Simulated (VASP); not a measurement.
TiSe₂ (1T layered) is relaxed at rising pressure, each step from the one before. Symmetry mostly holds the structure type, and other phases were not tried. The mesh follows the cell, and a change of mesh leaves a small step in the series.

Data:

TiSe₂ has the trigonal space group P-3m1 (No. 164), the CdI2 type structure, Pearson symbol hP3. Cell: a = b = 3.480 Å, c = 5.904 Å, α = β = 90.00°, γ = 120.00°. Ti on 1a sees 6 Se at 2.534 Å (octahedral). Se on 2d sees 3 Ti at 2.534 Å (trigonal pyramidal). (Neighbours: up to the widest gap in distance over summed covalent radii, below 1.35, at either atom; cation-cation and far metal-metal contacts left out.)

Level of theory: PBEsol GGA, VASP's PBE PAW potentials (set 64) (plane waves; VASP 6.6.1). Numerical set-up: 500 eV cut-off, 10×10×5 Γ-centred mesh, first-order Methfessel-Paxton smearing of 0.10 eV, potentials Ti_sv Se.

Without a dispersion term in the relaxation, distances and binding between the weakly bound layers, chains or molecules are unreliable, and so is what depends on them.

```tsv
P (GPa)	V (Å³/atom)	H − H(0) (eV/atom)	space group	gap on the mesh (eV)	k-mesh
0	20.64	0.000	P-3m1	0.00	10×10×5
5	18.83	0.614	P-3m1	0.00	10×10×6
10	17.73	1.183	P-3m1	0.00	11×11×6
20	16.32	2.244	P-3m1	0.00	11×11×6
30	15.31	3.229	P-3m1	0.00	11×11×6
45	14.22	4.609	P-3m1	0.00	11×11×6
```

Pressures at which the relaxation failed are left out.

The compound is TiSe2 in the 1T layered structure.
